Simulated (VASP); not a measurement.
Here is the system:

```xyz
4
Lattice="3.5403 0.0000 0.0000 0.0000 3.5403 0.0000 0.0000 0.0000 3.5049" Properties=species:S:1:pos:R:3 pbc="T T T"
Fe     0.0000     0.0000     0.0000
Ni     0.0000     1.7701     1.7524
Ni     1.7701     0.0000     1.7524
Ni     1.7701     1.7701     0.0000
```
Starting moments (μB, in the order of the record's atoms Fe Ni Ni Ni): 2.9 0.6 0.6 0.6.

All values below come from PBE GGA, VASP's PBE PAW potentials (set 64) (plane waves; VASP). Numerical set-up: 480 eV cut-off, 8×8×8 Γ-centred mesh, first-order Methfessel-Paxton smearing of 0.10 eV, potentials Fe Ni.

Task: Give the stress tensor in GPa (positive for a compressed cell).

Result: 
```
2.15  0.00  0.00
0.00  2.15  0.00
0.00  0.00  3.34
```
The pressure is its mean diagonal, 2.55 GPa.

The compound is Ni3Fe in the L1_2 structure. This cell was strained or had an atom moved on purpose.
